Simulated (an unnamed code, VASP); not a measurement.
# HfO2 (HfO2 (110), 12 units) in two plane-wave programs, part 2 of 2

Aim: how closely do two programs agree when they are given the same cell, functional and k mesh? Of the first pair: The structure shown is the start of the unnamed-code relaxation below; VASP solves that cell, so the two are compared at the walk's first step.

VASP 6.6.1 and the unnamed code.

So far. Step 4 (Comparison): The forces differ by 33 meV/Å r.m.s., which is 4.4 % of the r.m.s. force of 0.748 eV/Å (both taken over all components). Where the cell holds vacuum, a pressure given here is an average over it and none of the material. Step 5 (unnamed code: relaxation, PBEsol): This is the run of step 2 again, met here at its other cell.

### 6. VASP: single point, PBEsol, relaxed atoms in a fixed cell, pair 2

Level of this step: PBEsol; plane waves and PAW (Hf_pv, O) (VASP).

The same cell, functional and mesh now go to VASP, with its own data sets.

Contents of INCAR:

```
SYSTEM = HfO2
PREC = Accurate
ENCUT = 520
EDIFF = 1E-06
NELM = 120
ISMEAR = 0
SIGMA = 0.01
LREAL = Auto
ALGO = Normal
GGA = PS
NBANDS = 160
LASPH = .TRUE.
LORBIT = 11
LWAVE = .FALSE.
LCHARG = .FALSE.
ISIF = 2
LDIPOL = .TRUE.
IDIPOL = 3
DIPOL = 0.5 0.5 0.5
LVHAR = .TRUE.
GGA_COMPAT = .FALSE.
EFERMI = MIDGAP
NELMDL = -8
KPAR = 4
```

Contents of POSCAR:

```
HfO2
1.0
    3.5921024500      0.0000000000      0.0000000000
    0.0000000000      5.0800000000      0.0000000000
    0.0000000000      0.0000000000     37.7565634664
Hf O
12 24
Direct
    0.5000000000      0.5000000000      0.2480453904
    0.0000000000      0.0000000000      0.2833495810
    0.5000000000      0.5000000000      0.3381418915
    0.0000000000      0.0000000000      0.3810665352
    0.5000000000      0.5000000000      0.4305682911
    0.0000000000      0.0000000000      0.4757914253
    0.5000000000      0.5000000000      0.5242085746
    0.0000000000      0.0000000000      0.5694317088
    0.5000000000      0.5000000000      0.6189334648
    0.0000000000      0.0000000000      0.6618581084
    0.5000000000      0.5000000000      0.7166504190
    0.0000000000      0.0000000000      0.7519546095
    0.0000000000      0.7385746705      0.2409159220
    0.0000000000      0.2614253295      0.2409159220
    0.5000000000      0.2459679863      0.2887838584
    0.5000000000      0.7540320138      0.2887838584
    0.0000000000      0.7478961902      0.3354955760
    0.0000000000      0.2521038098      0.3354955760
    0.5000000000      0.2486562033      0.3827755196
    0.5000000000      0.7513437968      0.3827755196
    0.0000000000      0.7488142662      0.4295254918
    0.0000000000      0.2511857338      0.4295254918
    0.5000000000      0.2488837132      0.4765949159
    0.5000000000      0.7511162868      0.4765949159
    0.0000000000      0.7488837132      0.5234050841
    0.0000000000      0.2511162868      0.5234050841
    0.5000000000      0.2488142663      0.5704745082
    0.5000000000      0.7511857338      0.5704745082
    0.0000000000      0.7486562033      0.6172244803
    0.0000000000      0.2513437968      0.6172244803
    0.5000000000      0.2478961903      0.6645044240
    0.5000000000      0.7521038098      0.6645044240
    0.0000000000      0.7459679863      0.7112161415
    0.0000000000      0.2540320138      0.7112161415
    0.5000000000      0.2385746705      0.7590840780
    0.5000000000      0.7614253295      0.7590840780
```

Contents of KPOINTS:

```
Automatic mesh
0
Gamma
8 6 1
0 0 0
```

Potentials, in the order of the species: Hf_pv and O (PBE family, release 64).

Run with:

```console
$ mpirun -np 4 vasp_std
```

The program printed:

```text
[banner, memory and clock lines left out]
running    4 mpi-ranks, on    1 nodes
[...]
[... a notice as in an earlier step ...]

 LDA part: xc-table for (Slater+PW92), standard interpolation
 POSCAR, INCAR and KPOINTS ok, starting setup
[...]
entering main loop
       N       E                     dE             d eps       ncg     rms          rms(c)
DAV:   1     0.217603243926E+04    0.21760E+04   -0.14539E+05  6960   0.155E+03
DAV:   2    -0.230319029551E+03   -0.24064E+04   -0.23326E+04  7808   0.430E+02
DAV:   3    -0.434021836696E+03   -0.20370E+03   -0.20184E+03  7312   0.113E+02
DAV:   4    -0.440427112876E+03   -0.64053E+01   -0.63863E+01  8040   0.208E+01
[...]
DAV:  30    -0.375967937043E+03   -0.23796E-05   -0.68135E-08  4864   0.584E-04    0.498E-04
DAV:  31    -0.375967938901E+03   -0.18580E-05   -0.44369E-08  4584   0.417E-04    0.357E-04
DAV:  32    -0.375967939178E+03   -0.27732E-06   -0.16348E-08  4656   0.233E-04
   1 F= -.37596794E+03 E0= -.37596794E+03  d E =0.000000E+00
```

OUTCAR, selected parts (step 6):

```text
  Total      -27.0746569    -12.3559745     -7.8418773      0.0000000      0.0000000      0.0000000
  in kB      -62.9605711    -28.7331142    -18.2358385      0.0000000      0.0000000      0.0000000
  external PRESSURE =     -36.6431746 kB  Pullay stress =       0.0000000 kB

 POSITION                                       TOTAL-FORCE (eV/Angst)
 -----------------------------------------------------------------------------------
      1.79605      2.54000      9.36534        -0.000000      0.000000      0.167225
      0.00000      0.00000     10.69831        -0.000000      0.000000      0.002337
      1.79605      2.54000     12.76708        -0.000000      0.000000      0.017622
      0.00000      0.00000     14.38776        -0.000000      0.000000     -0.003868
      1.79605      2.54000     16.25678        -0.000000      0.000000      0.003998
      0.00000      0.00000     17.96425        -0.000000      0.000000     -0.001660
      1.79605      2.54000     19.79231        -0.000000      0.000000      0.001660
      0.00000      0.00000     21.49978        -0.000000      0.000000     -0.003998
      1.79605      2.54000     23.36880        -0.000000      0.000000      0.003868
      0.00000      0.00000     24.98949        -0.000000      0.000000     -0.017622
      1.79605      2.54000     27.05826        -0.000000      0.000000     -0.002337
      0.00000      0.00000     28.39122        -0.000000      0.000000     -0.167225
      0.00000      3.75196      9.09616        -0.000000     -0.031965      0.114514
      0.00000      1.32804      9.09616        -0.000000      0.031965      0.114514
[...]
-----------------------------------------------------------------------------------
    total drift:                                0.000000     -0.000004      0.000044

  FREE ENERGIE OF THE ION-ELECTRON SYSTEM (eV)
  ---------------------------------------------------
  free  energy   TOTEN  =      -375.9679391784 eV

  energy  without entropy=     -375.9679391784  energy(sigma->0) =     -375.96793918

[... 2 parts as in an earlier step ...]

[... 1 further part left out ...]
[key lines of the parts left out:]
E-fermi :   1.9621
```

### 7. Side by side

What differs besides the data sets and the points named for the pairs above, as far as they apply: the data sets hold 456 valence electrons in the unnamed code (on its default PAW (the set named soft_2) files) and 264 in VASP. Total energies have different zeros and are not compared.

Both answers:

| quantity | unnamed code | VASP | difference |
| --- | --- | --- | --- |
| gap on the k mesh (eV) | 3.209 | 3.201 | +0.008 |

Forces on 7 of the 36 atoms, those with the largest forces and the largest differences (eV/Å; atoms numbered as in POSCAR):

| atom | unnamed code x, y, z | VASP x, y, z |
| --- | --- | --- |
| Hf1 | 0.000, 0.000, 0.000 | 0.000, 0.000, 0.167 |
| Hf12 | 0.000, 0.000, 0.000 | 0.000, 0.000, -0.167 |
| O13 | 0.000, 0.000, 0.000 | 0.000, -0.032, 0.115 |
| O14 | 0.000, 0.000, 0.000 | 0.000, 0.032, 0.115 |
| O31 | 0.000, 0.000, 0.000 | 0.000, -0.009, -0.046 |
| O35 | 0.000, 0.000, 0.000 | 0.000, -0.032, -0.115 |
| O36 | 0.000, 0.000, 0.000 | 0.000, 0.032, -0.115 |

The forces differ by 35 meV/Å r.m.s., where the r.m.s. force is 0.000 eV/Å in the unnamed code and 0.035 eV/Å in VASP: the atoms lie near their places of rest in the unnamed code, so a percentage would say little (all taken over all components). A gap on the mesh is an upper bound, since the band edges may lie between its points; neither run holds spin-orbit coupling, which can move the band edges of a compound of Hf. Where the cell holds vacuum, a pressure given here is an average over it and none of the material.

### 8. Outcome

```json
{
  "r.m.s. force difference (single point, PBEsol, start cell, pair 1)": "4.4 % of the r.m.s. force",
  "r.m.s. force difference (single point, PBEsol, relaxed atoms in a fixed cell, pair 2)": "35 meV/Å"
}
```

The r.m.s. force difference is 35 meV/Å (single point, PBEsol, relaxed atoms in a fixed cell, pair 2), beyond the 12 meV/Å picked in this series as the mark of a large difference. The data sets hold unlike numbers of valence electrons (456 in the unnamed code and 264 in VASP), so part of the differences may come from the potentials. What causes the difference of the single point, PBEsol, start cell, pair 1 pair stays open here. What causes the difference of the single point, PBEsol, relaxed atoms in a fixed cell, pair 2 pair stays open here. Such differences can come from data sets, numerical settings and the points named under the comparisons, not from the functional's error against experiment.

[Lines on the potential files, build, host, timing and source positions are cut from VASP's logs without a mark.]

[Logs are printed without paths, hosts, clocks, repeated set-up lines and the standing remarks that a program may print on its own settings, such as how far it seeks lower states.]

[Hosts, paths, dates, database ids (printed as entryN), source tags and the programs' standing remarks are cut or masked in the printed files.]

[VASP runs that did not converge can be left out without a line of their own.]
